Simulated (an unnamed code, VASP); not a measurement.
# Si (amorphous Si) in two plane-wave programs, part 2 of 2

Wanted: the spread between two codes on one cell, functional and k mesh. The cell is taken from a series of runs on this material, whose earlier steps may have relaxed, scaled, displaced or heated it; both programs get it as it stands.

VASP 6.6.1 and the unnamed code.

So far. Step 4 (Side by side): The forces differ by 2.2 meV/Å r.m.s., which is 0.5 % of the r.m.s. force of 0.479 eV/Å (both taken over all components).

### Step 5. The unnamed code: single point, PBE, pair 2

Level of this step: the unnamed code beside VASP: Kohn-Sham DFT, plane waves, PBE (unnamed code).

With cell and atoms fixed, the geometry can't cause a difference; cores, projectors, grids and the points listed under the comparison can.

The cell is taken from a series of runs on this material, whose earlier steps may have relaxed, scaled, displaced or heated it; both programs get it as it stands.

input.yaml reads:

```yaml
crystal:
  lattice:
    - [12.6245, 0.0, 0.0]
    - [0.0, 12.6245, 0.0]
    - [0.0, 0.0, 12.6245]
  atoms:
    - { symbol: Si, position: [0.07713, 0.94546, 0.16477] }
    - { symbol: Si, position: [0.44961, 0.99135, 0.0776] }
    - { symbol: Si, position: [0.68662, 0.34549, 0.93561] }
    - { symbol: Si, position: [0.12702, 0.92132, 0.72331] }
    - { symbol: Si, position: [0.25759, 0.83005, 0.95031] }
    - { symbol: Si, position: [0.83419, 0.57415, 0.46207] }
    - { symbol: Si, position: [0.36101, 0.14684, 0.94888] }
    - { symbol: Si, position: [0.78571, 0.47064, 0.31411] }
    - { symbol: Si, position: [0.3746, 0.96619, 0.88562] }
    - { symbol: Si, position: [0.84828, 0.84108, 0.33061] }
    - { symbol: Si, position: [0.65562, 0.63772, 0.90201] }
    - { symbol: Si, position: [0.80229, 0.80518, 0.73483] }
    - { symbol: Si, position: [0.37541, 0.5923, 0.42333] }
    - { symbol: Si, position: [0.88269, 0.31163, 0.30528] }
    - { symbol: Si, position: [0.32075, 0.41418, 0.20216] }
    - { symbol: Si, position: [0.46661, 0.38119, 0.59098] }
    - { symbol: Si, position: [0.95114, 0.70705, 0.6789] }
    - { symbol: Si, position: [0.66561, 0.78901, 0.60269] }
    - { symbol: Si, position: [0.1609, 0.7907, 0.21938] }
    - { symbol: Si, position: [0.18167, 0.02135, 0.42606] }
    - { symbol: Si, position: [0.90148, 0.98793, 0.07703] }
    - { symbol: Si, position: [0.64168, 0.54989, 0.73216] }
    - { symbol: Si, position: [0.88744, 0.39211, 0.71557] }
    - { symbol: Si, position: [0.80307, 0.75141, 0.92041] }
    - { symbol: Si, position: [0.94403, 0.5353, 0.60521] }
    - { symbol: Si, position: [0.60451, 0.42835, 0.31173] }
    - { symbol: Si, position: [0.33868, 0.64142, 0.94899] }
    - { symbol: Si, position: [0.04358, 0.79336, 0.54118] }
    - { symbol: Si, position: [0.48606, 0.80328, 0.08308] }
    - { symbol: Si, position: [0.67151, 0.60922, 0.55467] }
[... 65 atom lines left out ...]
    - { symbol: Si, position: [0.60325, 0.82138, 0.93664] }
    - { symbol: Si, position: [0.98201, 0.72379, 0.98499] }
    - { symbol: Si, position: [0.26756, 0.86535, 0.34705] }
    - { symbol: Si, position: [0.61868, 0.07602, 0.07911] }
    - { symbol: Si, position: [0.74496, 0.87884, 0.05346] }
    - { symbol: Si, position: [0.95583, 0.70607, 0.39963] }
kpoints:
  mp_grid: { grid: [1, 1, 1] }
hamiltonian:
  xc: pbe
  pseudopotentials: { kind: paw, paw: { folder: soft_1 } }
scf:
  occupations: { method: fermi_dirac, width: 0.025 }
output:
  forces: true
  stress: true
  populations: true
  dos:
    method: { smearing: { sigma: 0.15 } }
    de: 0.1
    projected: { site_lists: { Si: [Si] } }
  eigenvalues: true
  write_density: true
  write_potential: true
  volumetric_format: npy
```

Started as:

```sh
dft run input.yaml --threads 4 --pin off --max-ram 8192MiB --backend cpu --events-out ev --progress --plain --runs-dir out
```

Numbers of over 12 decimals in the logs are rounded to 6 here.

Log:

```text
[...]
Crystal: 101 atoms, lattice volume = 2012.068 Å³
Basis set: ecut = 420 eV, 39223 PW (Γ), exchange–correlation on 180×180×180 points (8 copies of the dense FFT grid, shifted against one another)
Bands: 303, of which v1, the nominal top of the filled ones, is band 202 counted from 1 (201 counted from 0)
Symmetry: 1 space group operations
[...]
k-points: 1
[...]
--- Löwdin populations: 101 sites ---
  site symbol       q [e]
     0     Si      3.8914
     1     Si      3.8240
     2     Si      3.9503
     3     Si      3.9572
     4     Si      3.9596
     5     Si      3.9683
     6     Si      3.8893
     7     Si      3.9561
[...]
97     Si      3.9696
    98     Si      3.9902
    99     Si      3.9963
   100     Si      3.9633
  spilling = 0.012043 (of n_electrons = 404.000000)
[key lines of the parts left out:]
SCF converged after 10 iterations
Free energy (F): -64194.291746 eV
Fermi energy:    6.568763 eV
P = ⅓ Tr σ = 0.1222 GPa (1.222 kbar)
```

Wall time 22 s (4 threads of Arm Neoverse V2, shared host); peak memory 2 GiB.

### Step 6. VASP: single point, PBE, pair 2

The same cell, functional, mesh and smearing now go to VASP, with its own data sets.

INCAR reads:

```
SYSTEM = Si
PREC = Accurate
ENCUT = 500
EDIFF = 1E-06
NELM = 120
ISMEAR = -1
SIGMA = 0.025
LREAL = Auto
ALGO = Normal
GGA = PE
NBANDS = 272
LORBIT = 11
LWAVE = .FALSE.
LCHARG = .FALSE.
ISIF = 2
LASPH = .TRUE.
GGA_COMPAT = .FALSE.
EFERMI = MIDGAP
NCORE = 2
```

POSCAR reads:

```
Si
1.0
   12.6245000000      0.0000000000      0.0000000000
    0.0000000000     12.6245000000      0.0000000000
    0.0000000000      0.0000000000     12.6245000000
Si
101
Direct
    0.0771300000      0.9454600000      0.1647700000
    0.4496100000      0.9913500000      0.0776000000
    0.6866200000      0.3454900000      0.9356100000
    0.1270200000      0.9213200000      0.7233100000
    0.2575900000      0.8300500000      0.9503100000
    0.8341900000      0.5741500000      0.4620700000
    0.3610100000      0.1468400000      0.9488800000
    0.7857100000      0.4706400000      0.3141100000
    0.3746000000      0.9661900000      0.8856200000
    0.8482800000      0.8410800000      0.3306100000
    0.6556200000      0.6377200000      0.9020100000
    0.8022900000      0.8051800000      0.7348300000
    0.3754100000      0.5923000000      0.4233300000
    0.8826900000      0.3116300000      0.3052800000
    0.3207500000      0.4141800000      0.2021600000
    0.4666100000      0.3811900000      0.5909800000
    0.9511400000      0.7070500000      0.6789000000
    0.6656100000      0.7890100000      0.6026900000
    0.1609000000      0.7907000000      0.2193800000
    0.1816700000      0.0213500000      0.4260600000
    0.9014800000      0.9879300000      0.0770300000
    0.6416800000      0.5498900000      0.7321600000
    0.8874400000      0.3921100000      0.7155700000
    0.8030700000      0.7514100000      0.9204100000
    0.9440300000      0.5353000000      0.6052100000
    0.6045100000      0.4283500000      0.3117300000
    0.3386800000      0.6414200000      0.9489900000
    0.0435800000      0.7933600000      0.5411800000
    0.4860600000      0.8032800000      0.0830800000
    0.6715100000      0.6092200000      0.5546700000
[... 65 atom lines left out ...]
    0.6032500000      0.8213800000      0.9366400000
    0.9820100000      0.7237900000      0.9849900000
    0.2675600000      0.8653500000      0.3470500000
    0.6186800000      0.0760200000      0.0791100000
    0.7449600000      0.8788400000      0.0534600000
    0.9558300000      0.7060700000      0.3996300000
```

KPOINTS reads:

```
Automatic mesh
0
Gamma
1 1 1
0 0 0
```

PAW data sets: Si (PBE family, release 64).

Started as:

```sh
mpirun -np 8 vasp_gam
```

Log:

```text
[... set-up lines as in an earlier step ...]
 entering main loop
       N       E                     dE             d eps       ncg     rms          rms(c)
DAV:   1     0.193370694157E+04    0.19337E+04   -0.17206E+05   544   0.127E+03
DAV:   2    -0.283381320399E+03   -0.22171E+04   -0.20707E+04   688   0.212E+02
DAV:   3    -0.525649377310E+03   -0.24227E+03   -0.23459E+03   672   0.614E+01
DAV:   4    -0.533965113996E+03   -0.83157E+01   -0.82143E+01   664   0.133E+01
[...]
DAV:  16    -0.525198034155E+03   -0.85987E-05   -0.12500E-05   576   0.514E-03    0.479E-03
DAV:  17    -0.525198035418E+03   -0.12622E-05   -0.52762E-07   424   0.120E-03    0.186E-03
DAV:  18    -0.525198036019E+03   -0.60132E-06   -0.64327E-07   392   0.124E-03
   1 F= -.52519804E+03 E0= -.52519402E+03  d E =-.803750E-02
```

From OUTCAR (step 6):

```text
  FREE ENERGIE OF THE ION-ELECTRON SYSTEM (eV)
  ---------------------------------------------------
  free  energy   TOTEN  =      -525.1980360189 eV

  energy  without entropy=     -525.1899985212  energy(sigma->0) =     -525.19401727
```

The run ends at a pressure of 0.06 GPa, with forces up to 0.034 eV/Å.

### Step 7. Differences

What differs besides the data sets and the points named for the pairs above, as far as they apply: the cutoff is 420 eV in the unnamed code and 500 eV in VASP (PREC = Accurate, projectors in real space). Total energies have different zeros and are not compared.

Compared:

| quantity | unnamed code | VASP | difference |
| --- | --- | --- | --- |
| pressure (GPa) | 0.12 | 0.06 | +0.06 |
| gap on the k mesh (eV) | 0.208 | 0.207 | 0.000 |

The largest component of a force difference here is 9 meV/Å. A gap on the mesh is an upper bound, since the band edges may lie between its points.

### Step 8. Summary of results

```json
{
 "r.m.s. force difference (single point, PBE, pair 1)": "0.47 % of the r.m.s. force",
 "difference in gap on the k mesh (single point, PBE, pair 2)": "4.0e-4 eV"
}
```

What this shows: The r.m.s. force difference is 0.47 % of the r.m.s. force (single point, PBE, pair 1), within the 3 % picked in this series as the mark of a large difference. Such differences can come from data sets, numerical settings and the points named under the comparisons, not from the functional's error against experiment.

[Lines on the potential files, build, host, timing and source positions are cut from VASP's logs without a mark.]

[Logs are printed without paths, hosts, clocks, repeated set-up lines and the standing remarks that a program may print on its own settings, such as how far it seeks lower states.]

[Hosts, paths, dates, database ids (printed as entryN), source tags and the programs' standing remarks are cut or masked in the printed files.]

[VASP runs that did not converge can be left out without a line of their own.]
